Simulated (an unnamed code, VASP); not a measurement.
# Y2NO2 in two plane-wave programs

One calculation is typed for both programs; each brings its own data sets. How far apart do they land? The cell is taken from a series of runs on this material, whose earlier steps may have relaxed, scaled, displaced or heated it; both programs get it as it stands.

Method: plane waves, with VASP 6.6.1 beside it; PBEsol, in the unnamed code.

**1. Set-up**

The cell holds 5 atoms: 1 N, 2 Y and 2 O. Cell: a = 3.509 Å, b = 3.509 Å, c = 32.600 Å, α = 90.0°, β = 90.0°, γ = 120.0°. Vacuum lies along c.

Structure file:

```
N Y O
1.0
     3.50908    0.00000    0.00000
    -1.75454    3.03895    0.00000
     0.00000    0.00000   32.60000
N Y O
1 2 2
Direct
  0.00000 0.00000 0.30675
  0.33333 0.66667 0.35303
  0.66667 0.33333 0.26046
  0.66667 0.33333 0.37629
  0.33333 0.66667 0.23720
```

**2. The unnamed code: zone-centre phonons, PBEsol**

The unnamed code runs on its PAW soft_1 files.

Second derivatives magnify differences that forces hide, and they need a tight electronic threshold.

Input file input.yaml:

```yaml
crystal:
  lattice:
    - [3.5090772296, 0.0, 0.0]
    - [-1.7545386148, 3.0389500247, 0.0]
    - [0.0, 0.0, 32.6]
  atoms:
    - { symbol: "N", position: [0.0, 0.0, 0.3067484663] }
    - { symbol: "Y", position: [0.3333333333, 0.6666666667, 0.353032867] }
    - { symbol: "Y", position: [0.6666666667, 0.3333333333, 0.2604640655] }
    - { symbol: O, position: [0.6666666667, 0.3333333333, 0.3762943754] }
    - { symbol: O, position: [0.3333333333, 0.6666666667, 0.2372025571] }
  periodic: [true, true, false]
kpoints:
  mp_grid: { grid: [12, 12, 1] }
hamiltonian:
  xc: pbesol
  pseudopotentials: { kind: paw, paw: { folder: soft_1 }, xc_functional: pbe }
scf:
  occupations: { method: methfessel_paxton, width: 0.2 }
output:
  eigenvalues: true
phonons:
  method: dfpt
```

Started as:

```
$ dft run input.yaml --threads 4 --pin off --max-ram 16384MiB --backend cpu --events-out ev --progress --plain --runs-dir out
```

Numbers of over 12 decimals in the logs are rounded to 6 here.

Log:

```text
Warning: crystal.symmetry: narrowed to the stabiliser of the run's FFT grids — unitary ops 12 → 6. A phonons.method: dfpt run fills in the rows of the dynamical matrix that it does not solve by its symmetry operations, which is exact only for operations that map its FFT grids onto themselves: filled in by any other, the frequencies could depend on the order in which like atoms are typed, or, by more than the grids' own error, on where the crystal sits among the grids' points. Excluded: 6 operations. The run can therefore solve more perturbations, solve them on more k-points, or both, and cost more. [rest of the remark cut]
Engine: dft, aarch64-unknown-linux-gnu
Pseudopotentials: kind: paw
Pseudopotential: N, paw, valence charge 5, recommended cutoff 420 eV (normal), soft_1/N.paw
Pseudopotential: Y, paw, valence charge 11, recommended cutoff 420 eV (normal), soft_1/Y.paw
Pseudopotential: O, paw, valence charge 6, recommended cutoff 420 eV (normal), soft_1/O.paw
Functional definition: PBEsol
  exchange = pbesol_x
  correlation = pbesol_c
Crystal: 5 atoms, lattice volume = 347.643 Å³
Basis set: ecut = 420 eV, 6751 PW (Γ), exchange–correlation on 48×48×450 points (8 copies of the dense FFT grid, shifted against one another)
Bands: 25, of which v1, the nominal top of the filled ones, is band 20 counted from 1 (19 counted from 0)
Symmetry: 12 space group operations
k-points: 43 of 144 (irreducible under 2 space group operations, time reversal used)
Non-local potential: N, projectors of the file, l = 0: 2, l = 1: 2, l = 2: 1
Non-local potential: Y, projectors of the file, l = 0: 3, l = 1: 2, l = 2: 2, l = 3: 1
Non-local potential: O, projectors of the file, l = 0: 2, l = 1: 2, l = 2: 1
PAW form: soft (Blöchl's): semilocal exchange-correlation on the pseudo side does not see the compensation charge
PAW frozen core: N, regenerated for the run's functional, and the local potential with it (the file was generated under x = pbe(κ = 0.804, μ = 0.219515), c = pbe(β = 0.066725))
PAW frozen core: Y, regenerated for the run's functional, and the local potential with it (the file was generated under x = pbe(κ = 0.804, μ = 0.219515), c = pbe(β = 0.066725))
PAW frozen core: O, regenerated for the run's functional, and the local potential with it (the file was generated under x = pbe(κ = 0.804, μ = 0.219515), c = pbe(β = 0.066725))
PAW one-centre angular grid: N, 110 points (default); XC on 64 Gauss nodes
PAW one-centre angular grid: Y, 590 points (default); XC on 64 Gauss nodes
PAW one-centre angular grid: O, 110 points (default); XC on 64 Gauss nodes
Initial density: superposition of atomic densities (neutral atoms: chi_scale 0, normalization atom)
Initial wavefunctions: pseudopotential atomic-orbital guess
Functional: x = pbesol(κ = 0.804, μ = 0.123457), c = pbesol(β = 0.046)
SCF iter   1: F=—  HF=-9102.056266 eV  |F-HF|=—  |Δ(HF+E_count)|=         —  Δρ=6.60e-2  dr2=1.82e1  ethr=3.10e-3  ⟨swp⟩=10.1  Hψ=7632  notcnv=0
preconditioner: auto → LDOS  [metal: Δε(μ)=0.077 eV  Ē_g=16.606 eV  σ=0.200 eV  W_gap=0.30  n_scr=18 (ndim 8)  ℏωp=11.8 eV  f_vac=0.733  D(μ)=7.04/eV (n_scr^D=18)  β→1.0]
SCF iter   2: F=—  HF=-9097.490726 eV  |F-HF|=—  |Δ(HF+E_count)|=    4.57e0  S|Δr|=    0.00e0  Δρ=2.41e-2  dr2=2.37e0  ethr=3.10e-3  ⟨swp⟩=7.1  Hψ=3720  notcnv=0  defer=87
SCF iter   3: F=—  HF=-9097.139064 eV  |F-HF|=—  |Δ(HF+E_count)|=   3.52e-1  S|Δr|=    0.00e0  Δρ=1.26e-2  dr2=4.86e-1  ethr=3.10e-3  ⟨swp⟩=6.8  Hψ=3412  notcnv=0  defer=48
SCF iter   4: F=—  HF=-9097.080154 eV  |F-HF|=—  |Δ(HF+E_count)|=   5.89e-2  S|Δr|=    0.00e0  Δρ=5.30e-3  dr2=9.32e-2  ethr=1.25e-3  ⟨swp⟩=2.8  Hψ=2349  notcnv=0  defer=43
SCF iter   5: F=—  HF=-9097.064649 eV  |F-HF|=—  |Δ(HF+E_count)|=   1.55e-2  S|Δr|=    0.00e0  Δρ=1.10e-3  dr2=4.09e-3  ethr=2.39e-4  ⟨swp⟩=3.4  Hψ=2287  notcnv=0  defer=43
SCF iter   6: F=—  HF=-9097.064524 eV  |F-HF|=—  |Δ(HF+E_count)|=   1.25e-4  S|Δr|=    0.00e0  Δρ=4.44e-4  dr2=4.31e-4  ethr=1.05e-5  ⟨swp⟩=3.1  Hψ=2104  notcnv=0  defer=43
SCF iter   7: F=—  HF=-9097.064647 eV  |F-HF|=—  |Δ(HF+E_count)|=   1.23e-4  S|Δr|=    0.00e0  Δρ=2.16e-4  dr2=3.38e-4  ethr=1.11e-6  ⟨swp⟩=2.4  Hψ=1719  notcnv=0  defer=43
SCF iter   8: F=—  HF=-9097.064667 eV  |F-HF|=—  |Δ(HF+E_count)|=   2.05e-5  S|Δr|=    0.00e0  Δρ=1.58e-4  dr2=1.62e-4  ethr=8.68e-7  ⟨swp⟩=1.4  Hψ=1084  notcnv=0  defer=43
SCF iter   9: F=—  HF=-9097.064655 eV  |F-HF|=—  |Δ(HF+E_count)|=   1.27e-5  S|Δr|=    0.00e0  Δρ=2.89e-5  dr2=6.47e-6  ethr=4.16e-7  ⟨swp⟩=2.6  Hψ=1594  notcnv=0  defer=43
SCF iter  10: F=—  HF=-9097.064657 eV  |F-HF|=—  |Δ(HF+E_count)|=   2.38e-6  S|Δr|=    0.00e0  Δρ=5.63e-6  dr2=1.51e-7  ethr=1.66e-8  ⟨swp⟩=3.3  Hψ=2140  notcnv=0  defer=43
SCF iter  11: F=—  HF=-9097.064654 eV  |F-HF|=—  |Δ(HF+E_count)|=   2.72e-6  S|Δr|=    0.00e0  Δρ=9.17e-7  dr2=1.70e-9  ethr=3.88e-10  ⟨swp⟩=3.3  Hψ=2238  notcnv=0  defer=43
SCF iter  12: F=—  HF=-9097.064654 eV  |F-HF|=—  |Δ(HF+E_count)|=   2.22e-8  S|Δr|=    0.00e0  Δρ=3.18e-7  dr2=2.77e-10  ethr=4.35e-12  ⟨swp⟩=3.8  Hψ=2728  notcnv=0  defer=43
SCF iter  13: F=-9097.064654 eV  HF=-9097.064654 eV  |F-HF|=3.26e-10  |Δ(HF+E_count)|=  6.49e-10  S|Δr|=    0.00e0  Δρ=6.94e-8  dr2=9.06e-12  ethr=1.00e-12  ⟨swp⟩=25.3  Hψ=13166  notcnv=0
SCF 1 converged in 13 iterations: F = -9097.064654 eV  dr2 = 9.06e-12
  greatest PAW one-centre occupation: 0.993 electrons in one spin orbital (limit 2), on the Y atom at site 2 (counted from 0), in its partial waves of l = 0
DFPT response loops at Γ: preconditioner auto → none (partly filled bands, converged f_vac=0.765); β = 0.50; Broyden in place of MSR1
SCF converged after 13 iterations
Stability not checked: this state was not tested for a lower state beside it, because cold or Methfessel-Paxton smearing, or corrected tetrahedra, fill the levels in a way that the test cannot read (fill_not_monotonic; see scf.lower_state_search)
Free energy (F): -9097.064654 eV
Harris-Foulkes:  -9097.064654 eV  (|F-HF|=3.26e-10)
Internal energy: -9097.075721 eV  (E = F + TS)
E sigma→0 (E₀):  -9097.067421 eV
Entropy (-TS):   0.011067 eV (2.213 meV/atom)
Fermi energy:    -6.570604 eV
--- Per-component energies (eV) ---
  E_band       = -760.159415
  E_kinetic    = 1098.240080
  E_local      = -80961.963278  (includes V_loc(G=0)·N_el)
  E_nonlocal   = 195.578123
  E_hartree    = 39880.305170
  E_xc         = -557.364735
  E_vxc        = -669.522823  (∫ρ·V_xc dr)
  E_paw        = -5962.683264  (= ΣΔE_a)
  E_vpaw       = -183.104347  (= ΣTr[D̂ρ^β])
  E_aug_tail   = 0.002344  (compensation charges beyond the density's cutoff)
  E_ewald      = 37210.413617
  E_core_change = 0.396221  (= ΣΔE_core)
  E_smearing   = 0.011067  (= −TS)
  E_closure    = 0.000000  (closes the sum)
  Σ components = -9097.064654   (vs F -9097.064654, Δ=0.00e0)
--- Band table (eV; the first three rows and the last of 43) ---
  k-point 0: bands = [... 16 lower, -8.2530, -6.7437, -6.0976, -6.0976, -1.8542 (-1.8542°), -1.0596, -1.0495, -1.0495, ... 1 higher]
  k-point 1: bands = [... 16 lower, -8.2251, -6.6438, -6.3429, -6.1804, -1.8017 (-1.8017°), -1.0310, -1.0024, -0.8986, ... 1 higher]
  k-point 2: bands = [... 16 lower, -8.1677, -6.8793, -6.4480, -6.3782, -1.8716, -0.8910 (-0.8910°), -0.7725, -0.5571, ... 1 higher]
  k-point 42: bands = [... 16 lower, -7.8886, -7.1219, -6.9476, -6.8493, -1.6010, -0.6281, -0.4515, -0.2973, ... 1 higher]
  ° read free of the cell's end (the report's vacuum.weakly_bound_levels)
--- Phonons (Γ-DFPT): 10 representative perturbations + reference, on 43 of 144 k-points (Σ response iterations 62) ---
  ASR residual: 8.914e-5 → 0.000e0 eV/Å²; symmetrization residual: 6.019e-6 eV/Å²
  The last average, over the group as it would stand without the narrowing to the FFT grids, took up to 1.497e-6 eV/Å² of the zone centre's force constants
  ASR residual per site (eV/Å²): 8.91e-5 4.15e-5 4.04e-5 5.30e-5 5.34e-5
  Γ frequencies (cm⁻¹): 0.00 0.00 0.00 86.55 86.55 137.71 302.28 302.28 347.89 401.63 413.59 413.59 444.47 444.47 451.30
  non-analytic LO–TO correction: not included (Born effective charges unavailable; polar crystals: no LO–TO splitting at Γ)
```

Run time: 2.4 min. Hardware: 4 threads of Arm Neoverse V2, shared host; peak memory 1.6 GiB.

Reading the cycles: dr2 is the Hartree energy of the density residual (eV), the measure of convergence; HF is the Harris–Foulkes estimate of the energy, which meets the free energy F at convergence.

(Part 1 of 3 ends here.)

[Lines on the potential files, build, host, timing and source positions are cut from VASP's logs without a mark.]

[Logs are printed without paths, hosts, clocks, repeated set-up lines and the standing remarks that a program may print on its own settings, such as how far it seeks lower states.]

[Hosts, paths, dates, database ids (printed as entryN), source tags and the programs' standing remarks are cut or masked in the printed files.]

[VASP runs that did not converge can be left out without a line of their own.]
